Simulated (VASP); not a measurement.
## Input and output of a VASP GW calculation on PBE orbitals on LaAs (zincblende)

INCAR, step 1 (ground state)

```
PREC = Accurate
LWAVE = .TRUE.
EDIFF = 1E-7
GGA = PE
ISMEAR = 0
LASPH = .TRUE.
SIGMA = 0.01
LCHARG = .FALSE.
LREAL = .FALSE.
NELM = 120
ENCUT = 450
```

INCAR, step 2 (empty bands)

```
PREC = Accurate
LREAL = .FALSE.
ALGO = Exact
LWAVE = .TRUE.
EDIFF = 1E-7
ISTART = 1
GGA = PE
ENCUT = 450
SIGMA = 0.01
NELM = 1
ISMEAR = 0
LCHARG = .FALSE.
NBANDS = 512
LOPTICS = .TRUE.
LASPH = .TRUE.
```

INCAR, step 3 (GW)

```
PREC = Accurate
ISTART = 1
ENCUTGW = 200
LASPH = .TRUE.
NOMEGA = 64
LCHARG = .FALSE.
ENCUT = 450
EDIFF = 1E-7
NELM = 120
NBANDSGW = 16
ENCUTGWSOFT = 200
NBANDS = 512
GGA = PE
ISMEAR = 0
NELMGW = 1
ALGO = EVGW0
PRECFOCK = Fast
SIGMA = 0.01
LREAL = .FALSE.
LWAVE = .FALSE.
```

KPOINTS

```
KPOINTS created by Atomic Simulation Environment
0
Gamma
4 4 4
0 0 0
```

POSCAR

```
La As
 1.0000000000000000
    -0.0000000000000000    3.4001315533467720    3.4001315533467720
     3.4001315533467720    0.0000000000000000    3.4001315533467720
     3.4001315533467720    3.4001315533467720    0.0000000000000000
 La  As
   1   1
Cartesian
  0.0000000000000000  0.0000000000000000 -0.0000000000000000
  1.7000657766733860  1.7000657766733860  1.7000657766733860
```

VASP ran with the GW set of PAW datasets (16 valence electrons in the cell).

Command

```
mpirun -np 1 vasp_std
```

From OUTCAR

```
k-points           NKPTS =      8   k-points in BZ     NKDIM =     64   number of bands    NBANDS=    512

   NELECT =      16.0000    total number of electrons

   dimension x,y,z NGX =    36 NGY =   36 NGZ =   36
   dimension x,y,z NGXF=    72 NGYF=   72 NGZF=   72

  energy-cutoff  :      450.00
  volume of cell :       78.62
      direct lattice vectors                 reciprocal lattice vectors
     0.000000000  3.400131553  3.400131553    -0.147053134  0.147053134  0.147053134
     3.400131553  0.000000000  3.400131553     0.147053134 -0.147053134  0.147053134
     3.400131553  3.400131553  0.000000000     0.147053134  0.147053134 -0.147053134

 k-points in reciprocal lattice and weights: KPOINTS created by Atomic Simulation Env
   0.00000000  0.00000000  0.00000000       0.016
   0.25000000  0.00000000  0.00000000       0.125
   0.50000000  0.00000000  0.00000000       0.062
   0.25000000  0.25000000  0.00000000       0.094
   0.50000000  0.25000000  0.00000000       0.375
  -0.25000000  0.25000000  0.00000000       0.188
   0.50000000  0.50000000  0.00000000       0.047
  -0.25000000  0.50000000  0.25000000       0.094

 QP shifts <psi_nk| G(iteration)W_0 |psi_nk>: iteration 1
 for sc-GW calculations column KS-energies equals QP-energies in previous step
 and V_xc(KS)=  KS-energies - (<T + V_ion + V_H > + <T+V_H+V_ion>^1  + <V_x>^1)

 k-point   1 :       0.0000    0.0000    0.0000
  band No.  KS-energies  QP-energies   sigma(KS)   V_xc(KS)     V^pw_x(r,r')   Z            occupation Imag(sigma)

      1     -28.5582     -28.7773     -16.7168     -16.2834     -26.1898       0.5055       2.0000       1.0831
      2     -12.2124     -12.9796     -16.2035     -15.0143     -20.6358       0.6452       2.0000       0.4335
      3     -12.2124     -12.9796     -16.2035     -15.0143     -20.6358       0.6452       2.0000       0.4335
      4     -12.2124     -12.9796     -16.2035     -15.0143     -20.6358       0.6452       2.0000       0.4335
      5      -5.4531      -5.9808     -12.3400     -11.4845     -17.5004       0.6168       2.0000       0.8777
      6       2.3965       1.8043     -11.5133     -10.6678     -12.8724       0.7004       2.0000       0.1653
      7       2.3965       1.8043     -11.5133     -10.6678     -12.8724       0.7004       2.0000       0.1653
      8       2.3965       1.8043     -11.5133     -10.6678     -12.8724       0.7004       2.0000       0.1653
      9       5.0928       6.0899      -7.9530      -9.3649      -2.8472       0.7062       0.0000      -0.1915
     10       6.1018       8.8364     -10.8323     -15.5050      -2.2228       0.5852       0.0000      -0.3994
     11       6.1018       8.8364     -10.8323     -15.5050      -2.2228       0.5852       0.0000      -0.3994
     12       6.1018       8.8364     -10.8323     -15.5050      -2.2228       0.5852       0.0000      -0.3994
     13       6.2398       9.1416     -11.2044     -16.2947      -2.2248       0.5701       0.0000      -0.4353
     14       6.2398       9.1416     -11.2044     -16.2947      -2.2248       0.5701       0.0000      -0.4353
     15       6.2398       9.1416     -11.2044     -16.2947      -2.2248       0.5701       0.0000      -0.4353
     16       6.4776       6.5077     -10.2374     -10.2802      -5.2493       0.7038       0.0000      -0.2074

 k-point   2 :       0.2500    0.0000    0.0000
  band No.  KS-energies  QP-energies   sigma(KS)   V_xc(KS)     V^pw_x(r,r')   Z            occupation Imag(sigma)

      1     -28.5527     -28.7718     -16.7207     -16.2897     -26.1899       0.5085       2.0000       1.0857
      2     -12.3448     -13.0650     -15.9812     -14.8434     -20.6363       0.6329       2.0000       0.5342
      3     -12.2274     -12.9973     -16.1910     -14.9973     -20.6411       0.6450       2.0000       0.4434
      4     -12.2274     -12.9973     -16.1910     -14.9973     -20.6411       0.6450       2.0000       0.4434
      5      -5.1984      -5.7547     -12.6432     -11.7570     -17.5634       0.6277       2.0000       0.8269
      6       2.1620       1.5255     -10.6471      -9.7473     -12.0188       0.7074       2.0000       0.1721
      7       2.6012       2.0198     -11.5508     -10.7266     -12.7869       0.7055       2.0000       0.1489
      8       2.6012       2.0198     -11.5508     -10.7266     -12.7869       0.7055       2.0000       0.1489
      9       5.7183       7.8149      -9.8194     -13.1432      -2.6905       0.6308       0.0000      -0.3038
     10       5.9851       7.9332     -10.3757     -13.4662      -3.2923       0.6303       0.0000      -0.3088
     11       5.9851       7.9332     -10.3757     -13.4662      -3.2923       0.6303       0.0000      -0.3088
     12       6.0730       8.8182     -10.7987     -15.4673      -2.2609       0.5880       0.0000      -0.3937
     13       6.1953       9.0003     -11.0808     -15.9622      -2.2937       0.5746       0.0000      -0.4185
     14       6.1953       9.0003     -11.0808     -15.9622      -2.2937       0.5746       0.0000      -0.4185
     15       6.2425       9.1400     -11.2077     -16.3008      -2.2261       0.5689       0.0000      -0.4354
     16       6.5611       7.8797     -10.5806     -12.6294      -4.0871       0.6436       0.0000      -0.3201

 k-point   3 :       0.5000    0.0000    0.0000
  band No.  KS-energies  QP-energies   sigma(KS)   V_xc(KS)     V^pw_x(r,r')   Z            occupation Imag(sigma)

      1     -28.5471     -28.7675     -16.7247     -16.2960     -26.1899       0.5142       2.0000       1.0878
      2     -12.4694     -13.1602     -15.7913     -14.6945     -20.6463       0.6299       2.0000       0.6289
      3     -12.2423     -13.0130     -16.1789     -14.9806     -20.6463       0.6431       2.0000       0.4531
      4     -12.2423     -13.0130     -16.1789     -14.9806     -20.6463       0.6431       2.0000       0.4531
      5      -4.9694      -5.5446     -12.8811     -11.9752     -17.6096       0.6350       2.0000       0.7990
      6       2.3813       1.6928     -10.4398      -9.4774     -11.8142       0.7155       2.0000       0.1527
      7       2.7679       2.1903     -11.4978     -10.6839     -12.6145       0.7096       2.0000       0.1360
      8       2.7679       2.1903     -11.4978     -10.6839     -12.6145       0.7096       2.0000       0.1360
      9       5.8150       7.9601     -10.1965     -13.6402      -2.8168       0.6229       0.0000      -0.3225
     10       5.9793       8.5863     -10.6917     -15.0347      -2.6614       0.6003       0.0000      -0.3565
     11       5.9930       8.5419     -10.7321     -14.9725      -2.7059       0.6011       0.0000      -0.3573
     12       5.9930       8.5419     -10.7321     -14.9725      -2.7059       0.6011       0.0000      -0.3573
     13       6.2057       9.0260     -11.0920     -16.0365      -2.2322       0.5704       0.0000      -0.4236
     14       6.2057       9.0260     -11.0920     -16.0365      -2.2322       0.5704       0.0000      -0.4236
     15       6.2455       9.1417     -11.2110     -16.3068      -2.2272       0.5684       0.0000      -0.4357
     16       6.9916       7.3485     -10.5715     -11.0883      -5.2699       0.6905       0.0000      -0.2580

 ...
```

```
PBE gap on the mesh  : 1.44 eV
G₀W₀ gap on the mesh : 1.88 eV
```

These GW values are short of the basis and mesh limit.

The run (its last step) took about 32 min on one core of a shared host (Intel Xeon Platinum 8488C) and held 1.7 GiB at most.
